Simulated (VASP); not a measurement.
Method: PBE GGA, VASP's PBE PAW potentials (set 64) (plane waves; VASP 6.6.1).

The input files of a VASP run:

**KPOINTS**
```
Automatic mesh
0
Gamma
6 6 6
0 0 0
```

POSCAR:
```
ZnGeP2
1.0
 -2.5913102791   2.5913102791   5.1040542280
  2.5913102791  -2.5913102791   5.1040542280
  2.5913102791   2.5913102791  -5.1040542280
Zn Ge P
2 2 4
Direct
  0.0000000000   1.0000000000   1.0000000000
  0.7500000000   0.2500000000   0.5000000000
  0.5000000000   0.5000000000   1.0000000000
  0.2500000000   0.7500000000   0.5000000000
  0.8750000000   0.8752117916   0.5002117916
  0.1247882084   0.6250000000   0.9997882084
  0.3750000000   0.3747882084   0.4997882084
  0.6252117916   0.1250000000   0.0002117916
```

### INCAR
```
SYSTEM=ZnGeP2
PREC=Accurate; ENCUT=500; LREAL=F
LASPH=T
EDIFF=1E-6; NELM=100; ALGO=Normal
LMAXMIX=4
ISMEAR=0; SIGMA=0.05
GGA=PE
IBRION=2; NSW=40; ISIF=3
EDIFFG=-0.02; PSTRESS=200
LWAVE=F; LCHARG=F
```

POTCAR, in this order: Zn Ge_d P (PBE.64 set). Program: vasp_std.

Output

**OSZICAR**
```
       N       E                     dE             d eps       ncg     rms          rms(c)
DAV:   1     0.695532248170E+03    0.69553E+03   -0.33129E+04  3081   0.322E+03
DAV:   2     0.923850381775E+02   -0.60315E+03   -0.58677E+03  2580   0.835E+02
DAV:   3    -0.266789661084E+02   -0.11906E+03   -0.11687E+03  2794   0.213E+02
DAV:   4    -0.344853873480E+02   -0.78064E+01   -0.77701E+01  3138   0.605E+01
DAV:   5    -0.346715624690E+02   -0.18618E+00   -0.18599E+00  3074   0.102E+01    0.139E+01
DAV:   6    -0.332093001711E+02    0.14623E+01   -0.44648E+00  3407   0.467E+01    0.960E+00
DAV:   7    -0.331439809387E+02    0.65319E-01   -0.34483E+00  3138   0.119E+01    0.445E+00
DAV:   8    -0.331361960551E+02    0.77849E-02   -0.13597E-01  3154   0.252E+00    0.182E+00
DAV:   9    -0.331289326286E+02    0.72634E-02   -0.36542E-02  3466   0.140E+00    0.199E-01
DAV:  10    -0.331289698901E+02   -0.37262E-04   -0.41184E-03  3116   0.667E-01    0.144E-01
DAV:  11    -0.331291310747E+02   -0.16118E-03   -0.61085E-04  3122   0.243E-01    0.761E-02
DAV:  12    -0.331292074452E+02   -0.76371E-04   -0.19213E-04  2982   0.207E-01    0.166E-02
DAV:  13    -0.331292139148E+02   -0.64696E-05   -0.52482E-05  2808   0.878E-02    0.957E-03
DAV:  14    -0.331292157035E+02   -0.17887E-05   -0.78890E-06  2756   0.192E-02    0.348E-03
DAV:  15    -0.331292162489E+02   -0.54540E-06   -0.98387E-07  1726   0.675E-03
   1 F= -.16015926E+02 E0= -.16015926E+02  d E =-.160159E+02
```

OUTCAR:
```
------------------------ aborting loop because EDIFF is reached ----------------------------------------
  FORCE on cell =-STRESS in cart. coord.  units (eV):
  Direction    XX          YY          ZZ          XY          YZ          ZX
  --------------------------------------------------------------------------------------
  Total       17.0697962     17.0697962     17.1038065      0.0000000     -0.0000000      0.0000000
  in kB      199.4916908    199.4916908    199.8891632      0.0000000     -0.0000000      0.0000000
  external PRESSURE =      -0.3758184 kB  Pullay stress =     200.0000000 kB
  volume of cell :      137.09
      direct lattice vectors                 reciprocal lattice vectors
    -2.591310279  2.591310279  5.104054228     0.000000000  0.192952578  0.097961342
     2.591310279 -2.591310279  5.104054228     0.192952578  0.000000000  0.097961342
     2.591310279  2.591310279 -5.104054228     0.192952578  0.192952578  0.000000000
  FREE ENERGIE OF THE ION-ELECTRON SYSTEM (eV)
  ---------------------------------------------------
  free  energy   TOTEN  =       -33.1292162489 eV

  energy  without entropy=      -33.1292162488  energy(sigma->0) =      -33.12921625
  enthalpy is  TOTEN    =       -16.0159258493 eV   P V=       17.1132903996

 reached required accuracy - stopping structural energy minimisation
```
(Selected blocks of OUTCAR.)

The compound is ZnGeP2 in the chalcopyrite structure. It was relaxed first under an external pressure of 20 GPa.
